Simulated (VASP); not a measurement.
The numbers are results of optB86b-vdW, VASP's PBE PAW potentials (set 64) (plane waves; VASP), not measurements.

VASP ran on this input.

**INCAR**
```
AGGAC  =  0.0
ALGO  =  Normal
EDIFF  =  1E-6
EDIFFG  =  -0.01
ENCUT  =  520
GGA  =  MK
IBRION  =  2
ISIF  =  3
ISMEAR  =  0
LASPH  =  .True.
LCHARG  =  .False.
LMAXMIX  =  4
LREAL  =  .False.
LUSE_VDW  =  .True.
LWAVE  =  .False.
NELM  =  100
NSW  =  60
PARAM1  =  0.1234
PARAM2  =  1.0
PREC  =  Accurate
SIGMA  =  0.05
SYSTEM  =  TlCl
```

KPOINTS:
```
Automatic mesh
0
Gamma
6 6 6
0 0 0
```

POSCAR:
```
TlCl
1
    3.8097732023     0.0000000000    -0.0000000000
    0.0000000000     3.8097732023    -0.0000000000
   -0.0000000000    -0.0000000000     3.8097732023
Tl Cl
1 1
Direct
  0.0000000000   0.0000000000   0.0000000000
  0.5000000000   0.5000000000   0.5000000000
```

POTCAR, in this order: Tl_d Cl (PBE.64 set). Program: vasp_std.

What VASP printed:

File OUTCAR:
```
 ion  position               nearest neighbor table
   1  0.000  0.000  0.000-   2 3.30   2 3.30   2 3.30   2 3.30   2 3.30   2 3.30   2 3.30   2 3.30
  LATTYP: Found a simple cubic cell.
 ALAT       =     3.8097732023
 Subroutine PRICEL returns:
 Original cell was already a primitive cell.
 Subroutine GETGRP returns: Found 48 space group operations
The static configuration has the point symmetry O_h .
The dynamic configuration has the point symmetry O_h .
 Subroutine INISYM returns: Found 48 space group operations
 Subroutine IBZKPT returns following result:
 Found     20 irreducible k-points:

 Following reciprocal coordinates:
            Coordinates               Weight
  0.000000  0.000000  0.000000      1.000000
  0.166667  0.000000  0.000000      6.000000
  0.333333  0.000000  0.000000      6.000000
  0.500000  0.000000  0.000000      3.000000
  0.166667  0.166667  0.000000     12.000000
  0.333333  0.166667  0.000000     24.000000
  0.500000  0.166667  0.000000     12.000000
  0.333333  0.333333  0.000000     12.000000
  0.500000  0.333333  0.000000     12.000000
  0.500000  0.500000  0.000000      3.000000
  0.166667  0.166667  0.166667      8.000000
  0.333333  0.166667  0.166667     24.000000
  0.500000  0.166667  0.166667     12.000000
  0.333333  0.333333  0.166667     24.000000
  0.500000  0.333333  0.166667     24.000000
  0.500000  0.500000  0.166667      6.000000
  0.333333  0.333333  0.333333      8.000000
  0.500000  0.333333  0.333333     12.000000
  0.500000  0.500000  0.333333      6.000000
  0.500000  0.500000  0.500000      1.000000
   k-points           NKPTS =     20   k-points in BZ     NKDIM =     20   number of bands    NBANDS=     14
   number of dos      NEDOS =    301   number of ions     NIONS =      2
   total plane-waves  NPLWV =  21952
   dimension x,y,z NGX =    28 NGY =   28 NGZ =   28
   dimension x,y,z NGXF=    56 NGYF=   56 NGZF=   56
   ions per type =               1   1
   PREC   = accura    normal or accurate (medium, high low for compatibility)
   ISTART =      0    job   : 0-new  1-cont  2-samecut
   ICHARG =      2    charge: 1-file 2-atom 10-const
   ISPIN  =      1    spin polarized calculation?
   LNONCOLLINEAR =      F non collinear calculations
   LSORBIT =      F    spin-orbit coupling
   INIWAV =      1    electr: 0-lowe 1-rand  2-diag
   ENCUT  =  520.0 eV  38.22 Ry    6.18 a.u.   7.08  7.08  7.08*2*pi/ulx,y,z
   NELM   =    100;   NELMIN=  2; NELMDL= -5     # of ELM steps
   EDIFF  = 0.1E-05   stopping-criterion for ELM
   LREAL  =      F    real-space projection
   NLSPLINE    = F    spline interpolate recip. space projectors
   LMAXMIX     =    4 max onsite mixed and CHGCAR
   VOSKOWN=      0    Vosko Wilk Nusair interpolation
   EDIFFG = -.1E-01   stopping-criterion for IOM
   NSW    =     60    number of steps for IOM
   NBLOCK =      1;   KBLOCK =     60    inner block; outer block
   IBRION =      2    ionic relax: 0-MD 1-quasi-New 2-CG
   NFREE  =      1    steps in history (QN), initial steepest desc. (CG)
   ISIF   =      3    stress and relaxation
   ISYM   =      2    0-nonsym 1-usesym 2-fastsym
   TEIN   =    0.0    initial temperature
   TEBEG  =    0.0;   TEEND  =   0.0 temperature during run
   SMASS  =  -3.00    Nose mass-parameter (am)
   PSTRESS=    0.0 pullay stress
   NELECT =      20.0000    total number of electrons
   EFERMI =   0.00;   METHOD = LEGACY
   ISMEAR =     0;   SIGMA  =   0.05  broadening in eV -4-tet -1-fermi 0-gaus
   IALGO  =     38    algorithm
   LDIAG  =      T    sub-space diagonalisation (order eigenvalues)
   IMIX   =      4    mixing-type and parameters
     AMIX     =   0.40;   BMIX     =  1.00
     AMIX_MAG =   1.60;   BMIX_MAG =  1.00
     AMIN     =   0.10
...
```

**OSZICAR**
```
       N       E                     dE             d eps       ncg     rms          rms(c)
DAV:   1     0.106248642937E+03    0.10625E+03   -0.10032E+04   576   0.126E+03
DAV:   2     0.228922501951E+01   -0.10396E+03   -0.99925E+02   686   0.261E+02
DAV:   3    -0.175012964096E+01   -0.40394E+01   -0.40326E+01   662   0.470E+01
DAV:   4    -0.178120999060E+01   -0.31080E-01   -0.31078E-01   674   0.474E+00
DAV:   5    -0.178163617921E+01   -0.42619E-03   -0.42619E-03   680   0.547E-01    0.314E+00
DAV:   6    -0.143496297808E+01    0.34667E+00   -0.71536E-01   632   0.510E+00    0.206E+00
DAV:   7    -0.141280175538E+01    0.22161E-01   -0.13301E-01   596   0.199E+00    0.125E+00
DAV:   8    -0.141253321129E+01    0.26854E-03   -0.19943E-02   602   0.114E+00    0.204E-01
DAV:   9    -0.141223520413E+01    0.29801E-03   -0.15895E-03   664   0.241E-01    0.975E-02
DAV:  10    -0.141243376229E+01   -0.19856E-03   -0.45017E-04   572   0.138E-01    0.246E-02
DAV:  11    -0.141243327295E+01    0.48934E-06   -0.13195E-05   686   0.307E-02    0.831E-03
DAV:  12    -0.141243366223E+01   -0.38928E-06   -0.22241E-06   508   0.120E-02
   1 F= -.14124337E+01 E0= -.14124337E+01  d E =-.141243E+01
```

### OUTCAR
```
------------------------ aborting loop because EDIFF is reached ----------------------------------------
  FORCE on cell =-STRESS in cart. coord.  units (eV):
  Direction    XX          YY          ZZ          XY          YZ          ZX
  --------------------------------------------------------------------------------------
  Total       -0.0098909     -0.0098909     -0.0098909     -0.0000000     -0.0000000      0.0000000
  in kB       -0.2865808     -0.2865808     -0.2865808     -0.0000000     -0.0000000      0.0000000
  external PRESSURE =      -0.2865808 kB  Pullay stress =       0.0000000 kB
  volume of cell :       55.30
      direct lattice vectors                 reciprocal lattice vectors
     3.809773202  0.000000000  0.000000000     0.262482816  0.000000000  0.000000000
     0.000000000  3.809773202  0.000000000     0.000000000  0.262482816  0.000000000
     0.000000000  0.000000000  3.809773202     0.000000000  0.000000000  0.262482816
  FREE ENERGIE OF THE ION-ELECTRON SYSTEM (eV)
  ---------------------------------------------------
  free  energy   TOTEN  =        -1.4124336622 eV

  energy  without entropy=       -1.4124336622  energy(sigma->0) =       -1.41243366

 reached required accuracy - stopping structural energy minimisation
```
(Selected blocks of OUTCAR.)

### OUTCAR
```
 val. band max:        2.8087238545   @ k =   0.5000   0.0000   0.0000

 cond. band min:       4.8400910665   @ k =   0.5000   0.0000   0.0000


 Fermi energy:         3.0991374933

 k-point     1 :       0.0000    0.0000    0.0000
  band No.  band energies     occupation
      1     -11.0253      2.00000
      2      -7.1359      2.00000
      3      -7.1359      2.00000
      4      -6.8748      2.00000
      5      -6.8748      2.00000
      6      -6.8748      2.00000
      7      -1.8377      2.00000
      8       1.2230      2.00000
      9       1.2230      2.00000
     10       1.2230      2.00000
     11      10.6466      0.00000
     12      10.6466      0.00000
     13      10.6518      0.00000
     14      10.6518      0.00000

 k-point     2 :       0.1667    0.0000    0.0000
  band No.  band energies     occupation
      1     -10.9609      2.00000
      2      -7.1319      2.00000
      3      -7.0892      2.00000
      4      -6.8969      2.00000
      5      -6.8969      2.00000
      6      -6.8728      2.00000
      7      -2.0942      2.00000
      8       1.3303      2.00000
      9       1.3303      2.00000
     10       1.4608      2.00000
     11       8.4642      0.00000
     12      10.3147      0.00000
     13      10.3147      0.00000
     14      10.8157      0.00000

 k-point     3 :       0.3333    0.0000    0.0000
  band No.  band energies     occupation
      1     -10.8252      2.00000
      2      -7.1241      2.00000
      3      -7.0008      2.00000
      4      -6.9405      2.00000
      5      -6.9405      2.00000
      6      -6.8687      2.00000
      7      -2.5627      2.00000
      8       1.5574      2.00000
      9       1.5574      2.00000
     10       2.1413      2.00000
     11       6.1279      0.00000
     12       9.6578      0.00000
     13       9.6578      0.00000
     14      11.2466      0.00000

 k-point     4 :       0.5000    0.0000    0.0000
  band No.  band energies     occupation
...
```

Unless said otherwise, spin-orbit coupling is left out, though it shifts the bands of the heavy elements here.

The compound is TlCl in the CsCl type structure. It was relaxed first. The start is the result of an earlier pass.
